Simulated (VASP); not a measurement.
```yaml
crystal:
  lattice:
    - [2.88000, 0.00000, 0.00000]
    - [0.00000, 2.88000, 0.00000]
    - [0.00000, 0.00000, 2.88000]
  atoms:
    - { symbol: Ga, position: [0.49459, 0.50120, 0.50017] }
    - { symbol: Co, position: [0.00541, 0.99880, 0.99983] }
```

Calculation: PBE GGA, VASP's PBE PAW potentials (set 64) (plane waves; VASP). Numerical set-up: 300 eV cut-off, 11×11×11 Γ-centred mesh, Gaussian smearing of 0.27 eV, potentials Ga_d Co.

At this cut-off the stress carries a Pulay error, which pulls relaxed volumes low.

### Question
Which forces act on the atoms, in eV/Å?

### Answer

| atom | Fx | Fy | Fz |
|---|---|---|---|
| Ga1 | 0.194 | -0.043 | -0.006 |
| Co2 | -0.194 | 0.043 | 0.006 |

### Question
Give the stress tensor in GPa (positive for a compressed cell).

### Answer

```
 0.57  -0.04  -0.01
-0.04   0.64   0.00
-0.01   0.00   0.64
```
The pressure is its mean diagonal, 0.62 GPa.

The structure is a typed CoGa crystal. The cell was not relaxed at this level, atoms are displaced from their ideal sites. The run is not spin-polarised, so no magnetic state was tried.
